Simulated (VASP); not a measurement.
Ag2O (cuprite) is relaxed at rising pressure, each step from the one before. Symmetry mostly holds the structure type, and other phases were not tried. The mesh and the smearing both change between 5 and 10 GPa, which can leave a small step in the series.

Given:

```cif
data_Ag4O2
_chemical_formula_sum 'Ag4 O2'
_space_group_name_H-M_alt 'P 1'
_space_group_IT_number 1
_cell_length_a 4.81106
_cell_length_b 4.81106
_cell_length_c 4.81106
_cell_angle_alpha 90.000
_cell_angle_beta 90.000
_cell_angle_gamma 90.000
loop_
_space_group_symop_operation_xyz
  'x, y, z'
loop_
_atom_site_label
_atom_site_type_symbol
_atom_site_fract_x
_atom_site_fract_y
_atom_site_fract_z
_atom_site_occupancy
Ag1 Ag 0.75000 0.25000 0.75000 1
Ag2 Ag 0.25000 0.75000 0.75000 1
Ag3 Ag 0.75000 0.75000 0.25000 1
Ag4 Ag 0.25000 0.25000 0.25000 1
O1 O 0.00000 0.00000 0.00000 1
O2 O 0.50000 0.50000 0.50000 1
```

Level of theory: PBE GGA, VASP's PBE PAW potentials (set 64) (plane waves; VASP). Numerical set-up: 620 eV cut-off, Γ-centred meshes as listed, first-order Methfessel-Paxton smearing of 0.10 eV at 0 and 5 GPa and Gaussian smearing of 0.05 eV from 10 GPa up, potentials Ag O.

| P (GPa) | V (Å³/atom) | H − H(0) (eV/atom) | space group | gap on the mesh (eV) | k-mesh |
|---|---|---|---|---|---|
| 0 | 18.56 | 0.000 | Pn-3m | 0.00 | 7×7×7 |
| 5 | 17.45 | 0.562 | Pn-3m | 0.04 | 7×7×7 |
| 10 | 16.65 | 1.094 | Pn-3m | 0.12 | 5×5×5 |
| 20 | 15.50 | 2.097 | Pn-3m | 0.27 | 5×5×5 |
| 30 | 14.69 | 3.039 | Pn-3m | 0.40 | 5×5×5 |
| 45 | 13.79 | 4.370 | Pn-3m | 0.58 | 5×5×5 |

Pressures at which the relaxation failed are left out.

The compound is Ag2O in the cuprite structure.
